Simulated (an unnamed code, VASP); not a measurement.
# HfGe in two plane-wave programs, part 3 of 3

One calculation is typed for both programs; each brings its own data sets. How far apart do they land? The cell is generated by rule, not measured, and may not be a known phase. The cell is taken from a series of runs on this material, whose earlier steps may have relaxed, scaled, displaced or heated it; both programs get it as it stands.

VASP 6.6.1 and the unnamed code.

So far: Set-up; the unnamed code: zone-centre phonons, PBEsol; VASP: zone-centre phonons, PBEsol.

**3. VASP: zone-centre phonons, PBEsol (continued)**

Level of this step: PBEsol; plane waves and PAW (Hf_pv, Ge_d); invented cell (VASP).

Numbers of over 12 decimals in the logs are rounded to 6 here.

Parts of OUTCAR (step 3):

```text
ion  position               nearest neighbor table
   1  0.000  0.000  0.000-   3 2.73   4 2.73   3 2.73   4 2.73   4 2.73   3 2.73   2 3.30   2 3.30

  LATTYP: Found a hexagonal cell.
 ALAT       =     3.7613655329
 C/A-ratio  =     1.7571882148

 Subroutine GETGRP returns: Found 24 space group operations
 (whereof 12 operations were pure point group operations)

The static configuration has the point symmetry D_3d.
 The point group associated with its full space group is D_6h.

 Found     76 irreducible k-points:

   k-points           NKPTS =     76   k-points in BZ     NKDIM =     76   number of bands    NBANDS=     30

   dimension x,y,z NGX =    28 NGY =   28 NGZ =   48
   dimension x,y,z NGXF=    56 NGYF=   56 NGZF=   96

   ENCUT  =  500.0 eV  36.75 Ry    6.06 a.u.   6.86  6.86 12.05*2*pi/ulx,y,z

   NELECT =      48.0000    total number of electrons

 k-points in reciprocal lattice and weights: Automatic mesh
   0.00000000  0.00000000  0.00000000       0.001
   0.08333333  0.00000000  0.00000000       0.007
   0.16666667  0.00000000  0.00000000       0.007
   0.25000000  0.00000000  0.00000000       0.007
   0.33333333  0.00000000  0.00000000       0.007
   0.41666667  0.00000000  0.00000000       0.007
   0.50000000  0.00000000  0.00000000       0.003
   0.08333333  0.08333333  0.00000000       0.007
   0.16666667  0.08333333  0.00000000       0.014
[...]
0.33333333  0.25000000  0.50000000       0.014
   0.33333333  0.33333333  0.50000000       0.002

 average (electrostatic) potential at core
       1 -36.8899       2 -36.8899       3 -72.5666       4 -72.5666

  Total       -0.1457637     -0.1457637     -0.1921546     -0.0000000      0.0000000      0.0000000
  in kB       -2.8838613     -2.8838613     -3.8016824     -0.0000000      0.0000000      0.0000000
  external PRESSURE =      -3.1898017 kB  Pullay stress =       0.0000000 kB

  energy-cutoff  :      500.00
  volume of cell :       80.98
      direct lattice vectors                 reciprocal lattice vectors
     3.761365533  0.000000000  0.000000000     0.265860893  0.153494858  0.000000000
    -1.880682766  3.257438104  0.000000000     0.000000000  0.306989716  0.000000000
     0.000000000  0.000000000  6.609427186     0.000000000  0.000000000  0.151299042

 POSITION                                       TOTAL-FORCE (eV/Angst)
 -----------------------------------------------------------------------------------
      0.00000      0.00000      0.00000        -0.000000      0.000000     -0.000000
      0.00000      0.00000      3.30471        -0.000000      0.000000     -0.000000
     -0.00000      2.17163      1.65236        -0.000000      0.000000      0.000000
      1.88068      1.08581      4.95707         0.000000      0.000000      0.000000
 -----------------------------------------------------------------------------------
    total drift:                                0.000000     -0.000000      0.000000

 Eigenvectors and eigenvalues of the dynamical matrix
 ----------------------------------------------------

   1 f  =    6.913547 THz    43.439097 2PiTHz  230.611103 cm-1    28.592120 meV
             X         Y         Z           dx          dy          dz
      0.000000  0.000000  0.000000    -0.000000   -0.000000   -0.379748
      0.000000  0.000000  3.304714    -0.000000   -0.000000   -0.379748
     -0.000000  2.171625  1.652357    -0.000000   -0.000000    0.596483
      1.880683  1.085813  4.957070     0.000000    0.000000    0.596483

   2 f  =    6.662596 THz    41.862323 2PiTHz  222.240268 cm-1    27.554269 meV
             X         Y         Z           dx          dy          dz
      0.000000  0.000000  0.000000    -0.000000   -0.000000   -0.000000
      0.000000  0.000000  3.304714    -0.000000   -0.000000   -0.000000
     -0.000000  2.171625  1.652357    -0.000000   -0.000000    0.707107
      1.880683  1.085813  4.957070     0.000000    0.000000   -0.707107

   3 f  =    5.171127 THz    32.491147 2PiTHz  172.490218 cm-1    21.386052 meV
             X         Y         Z           dx          dy          dz
      0.000000  0.000000  0.000000    -0.295986   -0.239851    0.000000
      0.000000  0.000000  3.304714    -0.295986   -0.239851    0.000000
     -0.000000  2.171625  1.652357     0.462822    0.375045   -0.000000
      1.880683  1.085813  4.957070     0.462822    0.375045    0.000000

   4 f  =    5.171127 THz    32.491147 2PiTHz  172.490218 cm-1    21.386052 meV
             X         Y         Z           dx          dy          dz
      0.000000  0.000000  0.000000    -0.239851    0.295986   -0.000000
      0.000000  0.000000  3.304714    -0.239851    0.295986    0.000000
     -0.000000  2.171625  1.652357     0.375045   -0.462822   -0.000000
      1.880683  1.085813  4.957070     0.375045   -0.462822    0.000000

   5 f  =    4.906936 THz    30.831187 2PiTHz  163.677758 cm-1    20.293446 meV
             X         Y         Z           dx          dy          dz
      0.000000  0.000000  0.000000    -0.000000    0.000000   -0.000000
      0.000000  0.000000  3.304714    -0.000000    0.000000    0.000000
     -0.000000  2.171625  1.652357     0.549368    0.445190    0.000000
      1.880683  1.085813  4.957070    -0.549368   -0.445190   -0.000000

   6 f  =    4.906936 THz    30.831187 2PiTHz  163.677758 cm-1    20.293446 meV
             X         Y         Z           dx          dy          dz
      0.000000  0.000000  0.000000     0.000000    0.000000   -0.000000
      0.000000  0.000000  3.304714     0.000000    0.000000    0.000000
     -0.000000  2.171625  1.652357    -0.445190    0.549368   -0.000000
      1.880683  1.085813  4.957070     0.445190   -0.549368    0.000000

   7 f  =    4.711544 THz    29.603502 2PiTHz  157.160180 cm-1    19.485370 meV
             X         Y         Z           dx          dy          dz
      0.000000  0.000000  0.000000     0.000000    0.000000    0.707107
      0.000000  0.000000  3.304714     0.000000   -0.000000   -0.707107
     -0.000000  2.171625  1.652357     0.000000    0.000000   -0.000000
      1.880683  1.085813  4.957070    -0.000000   -0.000000    0.000000

   8 f  =    3.099739 THz    19.476235 2PiTHz  103.396166 cm-1    12.819485 meV
             X         Y         Z           dx          dy          dz
      0.000000  0.000000  0.000000     0.549371    0.445187   -0.000000
      0.000000  0.000000  3.304714    -0.549371   -0.445187    0.000000
     -0.000000  2.171625  1.652357     0.000000   -0.000000   -0.000000
      1.880683  1.085813  4.957070    -0.000000   -0.000000   -0.000000

   9 f  =    3.099739 THz    19.476235 2PiTHz  103.396166 cm-1    12.819485 meV
             X         Y         Z           dx          dy          dz
      0.000000  0.000000  0.000000     0.445187   -0.549371    0.000000
      0.000000  0.000000  3.304714    -0.445187    0.549371   -0.000000
     -0.000000  2.171625  1.652357     0.000000   -0.000000    0.000000
      1.880683  1.085813  4.957070     0.000000    0.000000    0.000000

  10 f/i=    0.005727 THz     0.035983 2PiTHz    0.191025 cm-1     0.023684 meV
             X         Y         Z           dx          dy          dz
      0.000000  0.000000  0.000000     0.000000   -0.000000    0.596483
      0.000000  0.000000  3.304714     0.000000   -0.000000    0.596483
     -0.000000  2.171625  1.652357     0.000000   -0.000000    0.379748
      1.880683  1.085813  4.957070     0.000000   -0.000000    0.379748

  11 f/i=    0.006300 THz     0.039587 2PiTHz    0.210159 cm-1     0.026056 meV
             X         Y         Z           dx          dy          dz
      0.000000  0.000000  0.000000     0.324942    0.499276    0.000000
      0.000000  0.000000  3.304714     0.324942    0.499276    0.000000
     -0.000000  2.171625  1.652357     0.207809    0.319299    0.000000
      1.880683  1.085813  4.957070     0.207809    0.319299    0.000000

  12 f/i=    0.006300 THz     0.039587 2PiTHz    0.210159 cm-1     0.026056 meV
             X         Y         Z           dx          dy          dz
      0.000000  0.000000  0.000000     0.499276   -0.324942   -0.000000
      0.000000  0.000000  3.304714     0.499276   -0.324942   -0.000000
     -0.000000  2.171625  1.652357     0.319299   -0.207809   -0.000000
      1.880683  1.085813  4.957070     0.319299   -0.207809   -0.000000

 ELASTIC MODULI CONTR FROM IONIC RELAXATION (kBar)
 Direction    XX          YY          ZZ          XY          YZ          ZX
 --------------------------------------------------------------------------------
 XX        -164.5181    164.5181     -0.0000     -0.0000     -0.0000     -0.0000
 YY         164.5181   -164.5181      0.0000     -0.0000      0.0000      0.0000
 ZZ          -0.0000      0.0000     -0.0000      0.0000     -0.0000     -0.0000
 XY          -0.0000     -0.0000      0.0000   -164.5181     -0.0000     -0.0000
 YZ          -0.0000      0.0000     -0.0000     -0.0000     -0.0000     -0.0000
 ZX          -0.0000      0.0000     -0.0000     -0.0000     -0.0000     -0.0000
 --------------------------------------------------------------------------------
```

Harder data sets than Hf_pv exist (the GW ones), and pressures, volumes and forces can shift noticeably with them.

**4. Differences**

Known differences besides the potentials themselves: VASP's run holds the zone centre alone; the data sets hold 80 valence electrons in the unnamed code (on its default PAW (the set named soft_2) files) and 48 in VASP; the cutoff is 420 eV in the unnamed code and 500 eV in VASP; the unnamed code makes its cores anew for this functional, VASP keeps those of its PBE data sets. Total energies have different zeros and are not compared.

Compared:

```tsv
quantity	unnamed code	VASP	difference
optical mode 1 to 2 (cm⁻¹)	103.9	103.4	+0.51 %
optical mode 3 (cm⁻¹)	158.1	157.2	+0.57 %
optical mode 4 to 5 (cm⁻¹)	164.5	163.7	+0.49 %
optical mode 6 to 7 (cm⁻¹)	173.5	172.5	+0.59 %
optical mode 8 (cm⁻¹)	220.9	222.2	-0.59 %
optical mode 9 (cm⁻¹)	231.3	230.6	+0.29 %
```

Modes are paired by rising frequency, not by their patterns, so a pair may set unlike modes beside each other; they are those without the splitting of longitudinal modes.

**5. Results**

```yaml
r_m_s_difference_of_the_optical_zone_centre_modes_each_program_s_sorted_by_frequency_zone_centre_phonons_pbesol: 0.87 cm⁻¹
difference_in_optical_mode_8_zone_centre_phonons_pbesol: -0.6 %
```

The r.m.s. difference of the optical zone-centre modes, each program's sorted by frequency is 0.87 cm⁻¹ (zone-centre phonons, PBEsol). The data sets hold unlike numbers of valence electrons (80 in the unnamed code and 48 in VASP), so part of the differences may come from the potentials. Among the rows given in per cent, the largest difference of the zone-centre phonons, PBEsol pair is in optical mode 8, -0.6 %. How closely two codes agree says nothing of how well the functional describes the real material.

Measured cost of the runs behind these results (DFPT phonons, PBEsol, HfGe, 4 atoms, k-mesh 12×12×6), on shared hosts:

| program | cutoff | q-mesh | hardware | wall time |
| --- | --- | --- | --- | --- |
| VASP | 500 eV | – | 2 MPI ranks of Intel Xeon Platinum 8488C (Sapphire Rapids) | not given |
| unnamed code | 420 eV | 2×2×1 | 4 threads of Arm Neoverse N1 | 11 min |

[Lines on the potential files, build, host, timing and source positions are cut from VASP's logs without a mark.]

[Logs are printed without paths, hosts, clocks, repeated set-up lines and the standing remarks that a program may print on its own settings, such as how far it seeks lower states.]

[Hosts, paths, dates, database ids (printed as entryN), source tags and the programs' standing remarks are cut or masked in the printed files.]

[VASP runs that did not converge can be left out without a line of their own.]
